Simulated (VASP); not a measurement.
OSZICAR of a VASP run on CsAu (space group Pm-3m):

**OSZICAR**
```
       N       E                     dE             d eps       ncg     rms          rms(c)
DAV:   1     0.100143083596E+03    0.10014E+03   -0.78584E+03   280   0.102E+03
DAV:   2     0.187472464644E+00   -0.99956E+02   -0.94963E+02   394   0.191E+02
DAV:   3    -0.474917842381E+01   -0.49367E+01   -0.49231E+01   346   0.450E+01
DAV:   4    -0.478681538698E+01   -0.37637E-01   -0.37632E-01   310   0.447E+00
DAV:   5    -0.478719227506E+01   -0.37689E-03   -0.37686E-03   358   0.464E-01    0.214E+00
DAV:   6    -0.472659608503E+01    0.60596E-01   -0.11233E-01   292   0.272E+00    0.874E-01
DAV:   7    -0.470747759776E+01    0.19118E-01   -0.33642E-02   304   0.132E+00    0.368E-01
DAV:   8    -0.470708267414E+01    0.39492E-03   -0.11805E-02   304   0.749E-01    0.165E-01
DAV:   9    -0.470754322621E+01   -0.46055E-03   -0.94494E-04   310   0.226E-01    0.198E-02
DAV:  10    -0.470755365868E+01   -0.10432E-04   -0.29598E-05   298   0.384E-02    0.732E-03
DAV:  11    -0.470755924004E+01   -0.55814E-05   -0.92489E-06   292   0.240E-02    0.165E-03
DAV:  12    -0.470755968757E+01   -0.44753E-06   -0.34270E-07   248   0.416E-03
   1 F= -.47075597E+01 E0= -.47075597E+01  d E =-.640344E-13
```

Q: Which electronic solver shows in the log?

A: It is blocked Davidson (ALGO = Normal, or the opening steps of other solvers). The INCAR had ALGO = Normal.

Q: Can the final energy be trusted as converged?

A: The calculation finished and met its thresholds. It stopped with EDIFF = 1E-6, NELM = 100 (PBE GGA, plane waves, VASP's PBE PAW potentials (set 64)).

The structure comes from a computed database's CsAu entry (Pm-3m); how it stands against other phases isn't given here. It was relaxed first, which changed the volume by +6 %.
